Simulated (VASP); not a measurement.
Output of a VASP run:

File OSZICAR:
```
       N       E                     dE             d eps       ncg     rms          rms(c)
DAV:   1     0.119429724357E+02    0.11943E+02   -0.38843E+03  1552   0.877E+02
DAV:   2    -0.140694309289E+02   -0.26012E+02   -0.24965E+02  2160   0.126E+02
DAV:   3    -0.144367160274E+02   -0.36729E+00   -0.36726E+00  1984   0.179E+01
DAV:   4    -0.144381403350E+02   -0.14243E-02   -0.14226E-02  2472   0.915E-01
DAV:   5    -0.144381408090E+02   -0.47397E-06   -0.47301E-06  2056   0.143E-02    0.562E+00
DAV:   6    -0.127574410505E+02    0.16807E+01   -0.39574E+00  1728   0.118E+01    0.254E+00
DAV:   7    -0.125603903434E+02    0.19705E+00   -0.12998E+00  2048   0.686E+00    0.947E-01
DAV:   8    -0.125719784141E+02   -0.11588E-01   -0.55424E-02  1696   0.221E+00    0.258E-01
DAV:   9    -0.125719800714E+02   -0.16573E-05   -0.13638E-02  2040   0.819E-01    0.975E-02
DAV:  10    -0.125721414003E+02   -0.16133E-03   -0.39282E-04  2120   0.208E-01    0.359E-02
DAV:  11    -0.125721719515E+02   -0.30551E-04   -0.19947E-04  1864   0.133E-01    0.670E-03
DAV:  12    -0.125721746848E+02   -0.27333E-05   -0.90595E-06  2280   0.285E-02    0.334E-03
DAV:  13    -0.125721747655E+02   -0.80760E-07   -0.26118E-06  1776   0.163E-02    0.779E-04
DAV:  14    -0.125721747586E+02    0.69617E-08   -0.45895E-08  1552   0.202E-03
   1 F= -.12572175E+02 E0= -.12571910E+02  d E =-.125722E+02
```

OUTCAR:
```
------------------------ aborting loop because EDIFF is reached ----------------------------------------
  FORCE on cell =-STRESS in cart. coord.  units (eV):
  Direction    XX          YY          ZZ          XY          YZ          ZX
  --------------------------------------------------------------------------------------
  Total        0.0597886      0.0597886      0.0690736      0.0000000     -0.0000000      0.0000000
  in kB        3.6374866      3.6374853      4.2023723      0.0000000     -0.0000000      0.0000000
  external PRESSURE =       3.8257814 kB  Pullay stress =       0.0000000 kB
  volume of cell :       26.33
      direct lattice vectors                 reciprocal lattice vectors
     1.507969850 -2.611879929  0.000000000     0.331571616 -0.191432996  0.000000000
     1.507969850  2.611879929  0.000000000     0.331571616  0.191432996  0.000000000
     0.000000000  0.000000000  3.343120406     0.000000000  0.000000000  0.299121742
 POSITION                                       TOTAL-FORCE (eV/Angst)
 -----------------------------------------------------------------------------------
      0.00000      0.00000      0.00000        -0.000000      0.000000      0.000000
      1.50797      0.87063      1.67156         0.000000     -0.000000      0.000000
      1.50797     -0.87063      1.67156        -0.000000      0.000000      0.000000
 -----------------------------------------------------------------------------------
    total drift:                                0.000000     -0.000000      0.000000
  FREE ENERGIE OF THE ION-ELECTRON SYSTEM (eV)
  ---------------------------------------------------
  free  energy   TOTEN  =       -12.5721747586 eV

  energy  without entropy=      -12.5713804275  energy(sigma->0) =      -12.57190998

 reached required accuracy - stopping structural energy minimisation
```
(Selected blocks of OUTCAR.)

**POSCAR**
```
AlB2
1
    1.5079698503    -2.6118799291     0.0000000000
    1.5079698503     2.6118799291     0.0000000000
    0.0000000000     0.0000000000     3.3431204060
Al B
1 2
Direct
  0.0000000000   0.0000000000   0.0000000000
  0.3333330000   0.6666670000   0.5000000000
  0.6666670000   0.3333330000   0.5000000000
```

**Question.** Reconstruct the remaining input files.

**Answer.** One answer among several that fit: the input of the run itself, vdW-DF2, plane waves, VASP's PBE PAW potentials (set 64).

### KPOINTS
```
Automatic mesh
0
Gamma
  12 12 9
0 0 0
```

**INCAR**
```
! general
SYSTEM  =AlB2
PREC    =Accurate
ENCUT   =520
LREAL   =.False.   ! projection in real space or not
LASPH   =.True.

! electronic loop
EDIFF   =1E-7   ! SCF stop (eV)
NELM    =100   ! most electronic steps
ALGO    =Normal

! smearing
ISMEAR  =1
SIGMA   =0.1   ! width (eV)

! functional
GGA     =ML
LUSE_VDW=.True.
AGGAC   =0.0
ZAB_VDW =-1.8867

! ions
IBRION  =2   ! conjugate gradients
NSW     =30   ! most ionic steps
ISIF    =4
EDIFFG  =-0.01

! output
LWAVE   =.False.
LCHARG  =.False.
```

POTCAR, in this order: Al B (PBE.64 set). Program: vasp_std.

The compound is AlB2 in the AlB2 type structure. It was relaxed first. The electron count is odd and the run is not spin-polarised, which forces a metal.
